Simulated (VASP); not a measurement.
These are PBEsol GGA, VASP's PBE PAW potentials (set 64) (plane waves; VASP 6.6.1) values and carry that method's errors.

VASP input:

### POSCAR
```
NaI
1
    0.0000000000     2.6987190904     2.6987190904
    2.6987190904     0.0000000000     2.6987190904
    2.6987190904     2.6987190904     0.0000000000
Na I
1 1
Direct
  0.0000000000   0.0000000000   0.0000000000
  0.5000000000   0.5000000000   0.5000000000
```

### KPOINTS
```
Automatic mesh
0
Gamma
9 9 9
0 0 0
```

**INCAR**
```
ALGO = Normal
EDIFF = 1E-6
EDIFFG = -0.02
ENCUT = 500
GGA = PS
IBRION = 2
ISIF = 3
ISMEAR = 0
LASPH = .True.
LCHARG = .False.
LMAXMIX = 4
LREAL = .False.
LWAVE = .False.
NELM = 100
NSW = 40
PREC = Accurate
PSTRESS = 450
SIGMA = 0.05
SYSTEM = NaI
```

POTCAR, in this order: Na_pv I (PBE.64 set). Program: vasp_std.

Output

File OSZICAR:
```
       N       E                     dE             d eps       ncg     rms          rms(c)
DAV:   1     0.826900359750E+02    0.82690E+02   -0.71890E+03   773   0.130E+03
DAV:   2     0.796112394506E+00   -0.81894E+02   -0.77070E+02   836   0.271E+02
DAV:   3    -0.411812150027E+01   -0.49142E+01   -0.48772E+01   948   0.652E+01
DAV:   4    -0.423057119205E+01   -0.11245E+00   -0.11237E+00   960   0.988E+00
DAV:   5    -0.423338898231E+01   -0.28178E-02   -0.28177E-02   945   0.157E+00    0.307E+00
DAV:   6    -0.417175452283E+01    0.61634E-01   -0.59750E-02  1063   0.275E+00    0.207E+00
DAV:   7    -0.415392755053E+01    0.17827E-01   -0.59003E-02  1073   0.245E+00    0.667E-01
DAV:   8    -0.415363422178E+01    0.29333E-03   -0.28823E-03   863   0.705E-01    0.439E-02
DAV:   9    -0.415362246162E+01    0.11760E-04   -0.10580E-04   982   0.199E-01    0.208E-02
DAV:  10    -0.415362261158E+01   -0.14997E-06   -0.81747E-06  1021   0.458E-02
   1 F= 0.68872900E+01 E0= 0.68872900E+01  d E =0.688729E+01
       N       E                     dE             d eps       ncg     rms          rms(c)
DAV:   1    -0.562664255597E+01   -0.14730E+01   -0.10084E+02   914   0.161E+02    0.181E+01
DAV:   2    -0.226696853700E+01    0.33597E+01   -0.37369E+00   872   0.492E+01    0.762E+00
DAV:   3    -0.101109851732E+01    0.12559E+01   -0.19434E+00   875   0.246E+01    0.422E+00
DAV:   4    -0.970313385484E+00    0.40785E-01   -0.83796E-02   951   0.498E+00    0.206E+00
DAV:   5    -0.960650401738E+00    0.96630E-02   -0.64145E-03   874   0.784E-01    0.245E-01
DAV:   6    -0.960287466023E+00    0.36294E-03   -0.88002E-04   898   0.677E-01    0.162E-01
DAV:   7    -0.960286930345E+00    0.53568E-06   -0.15371E-04  1109   0.152E-01    0.878E-02
DAV:   8    -0.960265383118E+00    0.21547E-04   -0.58282E-05  1154   0.182E-01    0.811E-03
DAV:   9    -0.960264878119E+00    0.50500E-06   -0.18489E-06   767   0.164E-02
   2 F= 0.73986922E+01 E0= 0.73986922E+01  d E =0.511402E+00
       N       E                     dE             d eps       ncg     rms          rms(c)
DAV:   1    -0.527257173643E+01   -0.43123E+01   -0.55506E+01   893   0.174E+02    0.883E+00
DAV:   2    -0.389423226368E+01    0.13783E+01   -0.17700E+00   881   0.229E+01    0.449E+00
DAV:   3    -0.337398859601E+01    0.52024E+00   -0.94906E-01   869   0.152E+01    0.222E+00
DAV:   4    -0.337202333601E+01    0.19653E-02   -0.24038E-02   849   0.199E+00    0.219E+00
DAV:   5    -0.336465462662E+01    0.73687E-02   -0.22924E-03   911   0.887E-01    0.124E+00
DAV:   6    -0.335773738804E+01    0.69172E-02   -0.52568E-03   869   0.140E+00    0.620E-01
DAV:   7    -0.335762601878E+01    0.11137E-03   -0.11010E-04   909   0.123E-01    0.116E-01
DAV:   8    -0.335761803159E+01    0.79872E-05   -0.80724E-05   896   0.218E-01    0.280E-01
DAV:   9    -0.335760874558E+01    0.92860E-05   -0.22333E-05   854   0.429E-02    0.371E-02
DAV:  10    -0.335761235299E+01   -0.36074E-05   -0.22297E-06   771   0.286E-02    0.891E-02
DAV:  11    -0.335760732064E+01    0.50324E-05   -0.16833E-06   725   0.159E-02    0.112E-02
DAV:  12    -0.335760694753E+01    0.37311E-06   -0.89498E-08   433   0.404E-03
   3 F= 0.67027165E+01 E0= 0.67027165E+01  d E =-.184573E+00
       N       E                     dE             d eps       ncg     rms          rms(c)
DAV:   1    -0.331295507605E+01    0.44652E-01   -0.32214E-02   911   0.347E+00    0.239E-01
DAV:   2    -0.331203164841E+01    0.92343E-03   -0.10175E-03   877   0.617E-01    0.117E-01
DAV:   3    -0.331168541603E+01    0.34623E-03   -0.63742E-04   881   0.395E-01    0.476E-02
DAV:   4    -0.331168321256E+01    0.22035E-05   -0.14134E-05   850   0.494E-02    0.471E-02
DAV:   5    -0.331167406455E+01    0.91480E-05   -0.27987E-06   866   0.297E-02    0.553E-03
DAV:   6    -0.331167184645E+01    0.22181E-05   -0.10105E-06   409   0.214E-02    0.144E-02
DAV:   7    -0.331167179883E+01    0.47625E-07   -0.51178E-08   397   0.267E-03
   4 F= 0.67021537E+01 E0= 0.67021537E+01  d E =-.185136E+00
```

**OUTCAR**
```
------------------------ aborting loop because EDIFF is reached ----------------------------------------
  FORCE on cell =-STRESS in cart. coord.  units (eV):
  Direction    XX          YY          ZZ          XY          YZ          ZX
  --------------------------------------------------------------------------------------
  Total        9.9866617      9.9866617      9.9866617      0.0000000     -0.0000000      0.0000000
  in kB      448.7793163    448.7793163    448.7793163      0.0000000     -0.0000000      0.0000000
  external PRESSURE =      -1.2206837 kB  Pullay stress =     450.0000000 kB
  volume of cell :       35.65
      direct lattice vectors                 reciprocal lattice vectors
     0.000000000  2.612297876  2.612297876    -0.191402368  0.191402368  0.191402368
     2.612297876  0.000000000  2.612297876     0.191402368 -0.191402368  0.191402368
     2.612297876  2.612297876  0.000000000     0.191402368  0.191402368 -0.191402368
  FREE ENERGIE OF THE ION-ELECTRON SYSTEM (eV)
  ---------------------------------------------------
  free  energy   TOTEN  =        -3.3116717988 eV

  energy  without entropy=       -3.3116717988  energy(sigma->0) =       -3.31167180
  enthalpy is  TOTEN    =         6.7021536975 eV   P V=       10.0138254963

 reached required accuracy - stopping structural energy minimisation
```
(Selected blocks of OUTCAR.)

### CONTCAR
```
NaI
   1.00000000000000
     0.0000000000000000    2.6122978760595328    2.6122978760595328
     2.6122978760595328    0.0000000000000000    2.6122978760595328
     2.6122978760595328    2.6122978760595328    0.0000000000000000
  Na              I
     1     1
Direct
     1.0000000000000000    0.0000000000000000    1.0000000000000000
     0.5000000000000000    0.5000000000000000    0.5000000000000000
```

Energy and stress use the plane-wave basis of the starting cell.

The compound is NaI in the rock salt structure. This run relaxes it under an external pressure of 45 GPa. Symmetry was kept, so distortions that lower it aren't found.
